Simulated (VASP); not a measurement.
# RuRh (an interface model) in VASP: relaxation of the atoms with LDA

Aim: the relaxation of the atoms of RuRh (an interface model) with LDA.

Everything below comes from runs of VASP 6.6.1. Logs are shortened: lines on timing, memory, paths and dates and some standing lists are left out, and cuts for length are marked.

## Step 1: Starting point

The cell holds a interface, 8 atoms: a = 2.676 Å, b = 2.676 Å, c = 27.600 Å, α = 90.00°, β = 90.00°, γ = 120.00°.

The cell was built by a generator and needn't be a form met in nature.

## Step 2: Relaxation of the atoms, LDA

Input file INCAR:

```
SYSTEM = RuRh
PREC = Accurate
ENCUT = 520
EDIFF = 1E-6
ISMEAR = 1
SIGMA = 0.1
LREAL = .FALSE.
LASPH = .TRUE.
NELM = 120
ALGO = Normal
ISIF = 2
LWAVE = .FALSE.
LCHARG = .FALSE.
LDIPOL = .TRUE.
IDIPOL = 3
DIPOL = 0.5 0.5 0.499
GGA = CA
IBRION = 2
NSW = 90
EDIFFG = -0.02
KPAR = 2
```

Input file KPOINTS:

```
Automatic mesh
0
G
  14 14 1
  0 0 0
```

Input file POSCAR:

```
RuRh
1.0
    2.6764199300      0.0000000000      0.0000000000
   -1.3382099600      2.3178476100      0.0000000000
    0.0000000000      0.0000000000     27.5997616100
Ru Rh
4 4
Selective dynamics
Direct
    0.3333330000      0.6666670000      0.2173931800  F F F
    0.6666670000      0.3333330000      0.2939979100  T T T
    0.3333330000      0.6666670000      0.3706026400  T T T
    0.6666670000      0.3333330000      0.4472073700  T T T
    0.6666670000      0.3333330000      0.5486575200  T T T
    0.3333340000      0.6666660000      0.6266394200  T T T
    0.0000000000      1.0000000000      0.7046249200  T T T
    0.6666670000      0.3333330000      0.7826068200  T T T
```

Potentials or basis: VASP PAW LDA potentials, release 64 (Ru_pv, Rh_pv).

Started as:

```sh
> cat potpaw_LDA.64/Ru_pv/POTCAR potpaw_LDA.64/Rh_pv/POTCAR > POTCAR
> mpirun -np 2 vasp_std > vasp.out
```

OUTCAR:

```text
SYSTEM = RuRh
   PREC = Accurate
   ENCUT = 520
   EDIFF = 1E-6
   ISMEAR = 1
   LREAL = .FALSE.
   LASPH = .TRUE.
   NELM = 120
   ISIF = 2
   GGA = CA
   IBRION = 2
   NSW = 90
   EDIFFG = -0.02

 ion  position               nearest neighbor table
   1  0.333  0.667  0.217-   2 2.62   2 2.62   2 2.62
   2  0.667  0.333  0.294-   1 2.62   3 2.62   1 2.62   3 2.62   1 2.62   3 2.62
   3  0.333  0.667  0.371-   2 2.62   4 2.62   2 2.62   4 2.62   2 2.62   4 2.62
   4  0.667  0.333  0.447-   3 2.62   3 2.62   3 2.62   5 2.80
   5  0.667  0.333  0.549-   6 2.65   6 2.65   6 2.65   4 2.80
   6  0.333  0.667  0.627-   5 2.65   5 2.65   5 2.65   7 2.65   7 2.65   7 2.65
   7  0.000  0.000  0.705-   8 2.65   8 2.65   8 2.65   6 2.65   6 2.65   6 2.65
   8  0.667  0.333  0.783-   7 2.65   7 2.65   7 2.65

  LATTYP: Found a hexagonal cell.
 ALAT       =     2.6764199300
 C/A-ratio  =    10.3121940248

  Lattice vectors:

 A1 = (   2.6764199300,   0.0000000000,   0.0000000000)
 A2 = (  -1.3382099600,   2.3178476100,   0.0000000000)
 A3 = (   0.0000000000,   0.0000000000,  27.5997616100)

Analysis of symmetry for initial positions (statically):
=====================================================================
 Subroutine PRICEL returns:
 Original cell was already a primitive cell.

 Routine SETGRP: Setting up the symmetry group for a
 hexagonal supercell.

 Subroutine GETGRP returns: Found  6 space group operations
 (whereof  6 operations were pure point group operations)
 out of a pool of 24 trial point group operations.

The static configuration has the point symmetry C_3v.

Analysis of symmetry for dynamics (positions and initial velocities):
=====================================================================
 Subroutine PRICEL returns:
 Original cell was already a primitive cell.

 Routine SETGRP: Setting up the symmetry group for a
 hexagonal supercell.

 Subroutine GETGRP returns: Found  6 space group operations
 (whereof  6 operations were pure point group operations)
 out of a pool of 24 trial point group operations.

The dynamic configuration has the point symmetry C_3v.

Analysis of constrained symmetry for selective dynamics:
=====================================================================
 Subroutine PRICEL returns:
 Original cell was already a primitive cell.

 Routine SETGRP: Setting up the symmetry group for a
 hexagonal supercell.

 Subroutine GETGRP returns: Found  6 space group operations
 (whereof  6 operations were pure point group operations)
 out of a pool of 24 trial point group operations.

The constrained configuration has the point symmetry C_3v.

 Subroutine INISYM returns: Found  6 space group operations
 (whereof  6 operations are pure point group operations),
 and found     1 'primitive' translations

----------------------------------------------------------------------------------------

                                     Primitive cell

  volume of cell :     171.2160

  direct lattice vectors                    reciprocal lattice vectors
     2.676419930  0.000000000  0.000000000     0.373633445  0.215717373  0.000000000
    -1.338209960  2.317847610  0.000000000     0.000000000  0.431434748  0.000000000
     0.000000000  0.000000000 27.599761610     0.000000000  0.000000000  0.036232197

  length of vectors
     2.676419930  2.676419892 27.599761610     0.431434742  0.431434748  0.036232197

  position of ions in fractional coordinates (direct lattice)
     0.333333000  0.666667000  0.217393180
     0.666667000  0.333333000  0.293997910
     0.333333000  0.666667000  0.370602640
     0.666667000  0.333333000  0.447207370
     0.666667000  0.333333000  0.548657520
     0.333334000  0.666666000  0.626639420
     0.000000000  0.000000000  0.704624920
     0.666667000  0.333333000  0.782606820

  ion indices of the primitive-cell ions
   primitive index   ion index
                 1           1
                 2           2
                 3           3
                 4           4
                 5           5
                 6           6
                 7           7
                 8           8

----------------------------------------------------------------------------------------

 KPOINTS: Automatic mesh

Automatic generation of k-mesh.
 Grid dimensions read from file:
 generate k-points for:   14   14    1

 Generating k-lattice:

  Cartesian coordinates                     Fractional coordinates (reciprocal lattice)
     0.026688103  0.015408384  0.000000000     0.071428571  0.000000000  0.000000000
     0.000000000  0.030816768  0.000000000     0.000000000  0.071428571  0.000000000
     0.000000000  0.000000000  0.036232197     0.000000000  0.000000000  1.000000000

  Length of vectors
     0.030816767  0.030816768  0.036232197

  Shift w.r.t. Gamma in fractional coordinates (k-lattice)
     0.000000000  0.000000000  0.000000000

 Subroutine IBZKPT returns following result:
 ===========================================

 Found     24 irreducible k-points:

 Following reciprocal coordinates:
            Coordinates               Weight
  0.000000  0.000000  0.000000      1.000000
  0.071429  0.000000  0.000000      6.000000
  0.142857  0.000000  0.000000      6.000000
  0.214286  0.000000  0.000000      6.000000
  0.285714 -0.000000  0.000000      6.000000
  0.357143  0.000000  0.000000      6.000000
[... 16 lines left out ...]
  0.285714  0.285714  0.000000      6.000000
  0.357143  0.285714  0.000000      6.000000
   k-points           NKPTS =     24   k-points in BZ     NKDIM =     24   number of bands    NBANDS=     69
   number of dos      NEDOS =    301   number of ions     NIONS =      8
   total plane-waves  NPLWV =  84000
   dimension x,y,z NGX =    20 NGY =   20 NGZ =  210
   dimension x,y,z NGXF=    40 NGYF=   40 NGZF=  420
   ions per type =               4   4
   NGX,Y,Z   is equivalent  to a cutoff of  12.42, 12.42, 12.65 a.u.
   NGXF,Y,Z  is equivalent  to a cutoff of  24.85, 24.85, 25.30 a.u.
 SYSTEM =  RuRh
   PREC   = accura    normal or accurate (medium, high low for compatibility)
   ISTART =      0    job   : 0-new  1-cont  2-samecut
   ICHARG =      2    charge: 1-file 2-atom 10-const
   ISPIN  =      1    spin polarized calculation?
   LNONCOLLINEAR =      F non collinear calculations
   LSORBIT =      F    spin-orbit coupling
   LASPH  =      T    aspherical Exc in radial PAW
   ENCUT  =  520.0 eV  38.22 Ry    6.18 a.u.   4.98  4.98 51.32*2*pi/ulx,y,z
   NELM   =    120;   NELMIN=  2; NELMDL= -5     # of ELM steps
   EDIFF  = 0.1E-05   stopping-criterion for ELM
   LREAL  =      F    real-space projection
   EDIFFG = -.2E-01   stopping-criterion for IOM
   NSW    =     90    number of steps for IOM
   IBRION =      2    ionic relax: 0-MD 1-quasi-New 2-CG
   NFREE  =      1    steps in history (QN), initial steepest desc. (CG)
   ISIF   =      2    stress and relaxation
   ISYM   =      2    0-nonsym 1-usesym 2-fastsym
   POTIM  = 0.5000    time-step for ionic-motion
   TEBEG  =    0.0;   TEEND  =   0.0 temperature during run
   PSTRESS=    0.0 pullay stress
   NELECT =     116.0000    total number of electrons
   NUPDOWN=      -1.0000    fix difference up-down
   EMIN   =  10.00;   EMAX   =-10.00  energy-range for DOS
   EFERMI =   0.00;   METHOD = LEGACY
   ISMEAR =     1;   SIGMA  =   0.10  broadening in eV -4-tet -1-fermi 0-gaus
   EFERMI_NEDOS =   21; number of points for ismear=-14 and -15
   IALGO  =     38    algorithm
   IMIX   =      4    mixing-type and parameters
     AMIX     =   0.40;   BMIX     =  1.00
     AMIX_MAG =   1.60;   BMIX_MAG =  1.00
  volume/ion in A,a.u.               =      21.40       144.43
  Fermi-wavevector in a.u.,A,eV,Ry     =   1.437847  2.717137 28.128739  2.067404
  Thomas-Fermi vector in A             =   2.556879
   LORBIT       =      0    0 simple, 1 ext, 2 COOP (PROOUT), +10 PAW based schemes
   GGA     = CA    functional components
   LHFCALC =     F    Hartree Fock is set to
   AEXX    =    0.0000 exact exchange contribution
   IVDW    =     0    specifies the selected vdW correction
   LEPSILON=     F    determine dielectric tensor
   LRPA    =     F    only Hartree local field effects (RPA)
 conjugate gradient relaxation of ions
 non-spin polarized calculation
 Methfessel and Paxton  Order N= 1 SIGMA  =   0.10
  energy-cutoff  :      520.00
  volume of cell :      171.22
 maximum number of plane-waves:      4679
 NGX is ok and might be reduce to    20
   NGX =  9   NGY =  9   NGZ =103

--------------------------------------- Ionic step        1  -------------------------------------------

 number of electron     116.0000007 magnetization

 Free energy of the ion-electron system (eV)
  ---------------------------------------------------
  ext. energy  EPLUGINS =         0.00000000
  ---------------------------------------------------
  free energy    TOTEN  =       -74.31457208 eV

  energy without entropy =      -74.31689252  energy(sigma->0) =      -74.31534556

------------------------ aborting loop because EDIFF is reached ----------------------------------------

  FORCE on cell =-STRESS in cart. coord.  units (eV):
  Direction    XX          YY          ZZ          XY          YZ          ZX
  --------------------------------------------------------------------------------------
  -------------------------------------------------------------------------------------
  Total       -7.4840025     -7.4840022     -8.8117943     -0.0000000      0.0000000     -0.0000000
  in kB      -70.0325660    -70.0325636    -82.4575576     -0.0000002      0.0000000     -0.0000000
  external PRESSURE =     -74.1742291 kB  Pullay stress =       0.0000000 kB
[... 107 lines left out ...]
  FREE ENERGIE OF THE ION-ELECTRON SYSTEM (eV)
  ---------------------------------------------------
  free  energy   TOTEN  =       -74.4303515116 eV

  energy  without entropy=      -74.4302427649  energy(sigma->0) =      -74.43031526

 dipolmoment           0.000000      0.000000     -0.011920 electrons x Angstroem

[... ionic steps 4 to 30 ...]

--------------------------------------- Ionic step       31  -------------------------------------------

 number of electron     116.0000013 magnetization

------------------------ aborting loop because EDIFF is reached ----------------------------------------
[... 39 lines left out ...]
 number of electron     116.0000011 magnetization

------------------------ aborting loop because EDIFF is reached ----------------------------------------

 vacuum level on the upper side and lower side of the slab       (xc-potential included)         0.012        -0.227

  FORCE on cell =-STRESS in cart. coord.  units (eV):
  Direction    XX          YY          ZZ          XY          YZ          ZX
  --------------------------------------------------------------------------------------
  -------------------------------------------------------------------------------------
  Total       -5.5729591     -5.5729589     -0.4492568     -0.0000000      0.0000000     -0.0000000
  in kB      -52.1497188    -52.1497170     -4.2039811     -0.0000001      0.0000000     -0.0000000
  external PRESSURE =     -36.1678056 kB  Pullay stress =       0.0000000 kB
[... 29 lines left out ...]
--------------------------------------- Ionic step       33  -------------------------------------------

 number of electron     116.0000011 magnetization

 dipolmoment           0.000000      0.000000      0.004387 electrons x Angstroem

 Free energy of the ion-electron system (eV)
  ---------------------------------------------------
  ext. energy  EPLUGINS =         0.00000000
  ---------------------------------------------------
  free energy    TOTEN  =       -74.69135018 eV

  energy without entropy =      -74.69548165  energy(sigma->0) =      -74.69272734

 E-fermi :   5.8388     XC(G=0):  -9.8020

 val. band max:        5.8088107509   @ k =   0.2857   0.0714   0.0000
 cond. band min:       5.8417135509   @ k =   0.3571   0.2143   0.0000
 fundamental gap:      0.0329028000
 Fermi energy:         5.8387750711

 k-point     1 :       0.0000    0.0000    0.0000
  band No.  band energies     occupation
      1     -41.1079      2.00000
      2     -40.7835      2.00000
      3     -40.4859      2.00000
      4     -40.4859      2.00000
      5     -40.4380      2.00000
      6     -40.3722      2.00000
[... 1717 lines left out ...]
     68      13.0302      0.00000
     69      13.3412      0.00000

------------------------ aborting loop because EDIFF is reached ----------------------------------------

 vacuum level on the upper side and lower side of the slab       (xc-potential included)        -0.026        -0.246

  FORCE on cell =-STRESS in cart. coord.  units (eV):
  Direction    XX          YY          ZZ          XY          YZ          ZX
  --------------------------------------------------------------------------------------
  -------------------------------------------------------------------------------------
  Total       -5.5927367     -5.5927365     -0.4387613     -0.0000000     -0.0000000     -0.0000000
  in kB      -52.3347907    -52.3347889     -4.1057682     -0.0000001     -0.0000000     -0.0000000
  external PRESSURE =     -36.2584493 kB  Pullay stress =       0.0000000 kB
[... 23 lines left out ...]
  FREE ENERGIE OF THE ION-ELECTRON SYSTEM (eV)
  ---------------------------------------------------
  free  energy   TOTEN  =       -74.6913501783 eV

  energy  without entropy=      -74.6954816513  energy(sigma->0) =      -74.69272734

 reached required accuracy - stopping structural energy minimisation

 vacuum level on the upper side and lower side of the slab        11.299        11.089
```

It took 59 min on 2 MPI ranks of Intel Xeon 6975P-C (Granite Rapids), shared host; peak memory 0.37 GiB.

Results:

```yaml
Free_energy: -74.6914 eV
Energy_gained_by_relaxing: 47.1 meV/atom
Ionic_steps: 33
Band_gap_on_the_k_mesh: none (metal or under the smearing width)
```

The path:
```tsv
step	energy change (eV)	largest force (eV/Å)	pressure (GPa)
1	0.0000	1.0613	-7.42
2	-0.0853	0.7529	-7.85
3	-0.1158	0.7740	-7.94
4	-0.1697	0.5425	-8.49
5	-0.1760	0.6217	-8.65
6	-0.2021	0.8321	-8.61
7	-0.2119	1.0294	-8.48
8	-0.2345	0.9957	-8.02
9	-0.2563	0.9031	-6.76
10	-0.2664	0.8774	-6.59
11	-0.2913	0.7964	-6.10
12	-0.3136	0.6220	-5.06
13	-0.3246	0.6487	-5.08
14	-0.3356	0.7122	-5.12
15	-0.3443	0.6669	-5.07
16	-0.3569	0.5237	-4.88
17	-0.3633	0.3517	-4.89
18	-0.3640	0.2704	-4.85
19	-0.3653	0.2379	-4.81
20	-0.3657	0.1987	-4.77
21	-0.3668	0.1903	-4.70
22	-0.3689	0.1637	-4.50
23	-0.3672	0.3345	-3.99
24	-0.3692	0.1856	-4.33
25	-0.3703	0.1748	-4.27
26	-0.3726	0.1510	-4.10
27	-0.3728	0.2394	-3.64
28	-0.3735	0.1622	-3.83
29	-0.3753	0.0903	-3.76
30	-0.3762	0.0920	-3.63
31	-0.3767	0.0406	-3.62
32	-0.3767	0.0465	-3.62
33	-0.3768	0.0336	-3.63
```

Final structure:
```
Ru Rh
1.0
     2.67642    0.00000    0.00000
    -1.33821    2.31785    0.00000
     0.00000    0.00000   27.59976
Ru Rh
4 4
Direct
  0.33333 0.66667 0.21739
  0.66667 0.33333 0.29190
  0.33333 0.66667 0.36819
  0.66667 0.33333 0.44379
  0.66667 0.33333 0.53188
  0.33333 0.66667 0.61013
  0.00000 0.00000 0.68833
  0.66667 0.33333 0.76473
```
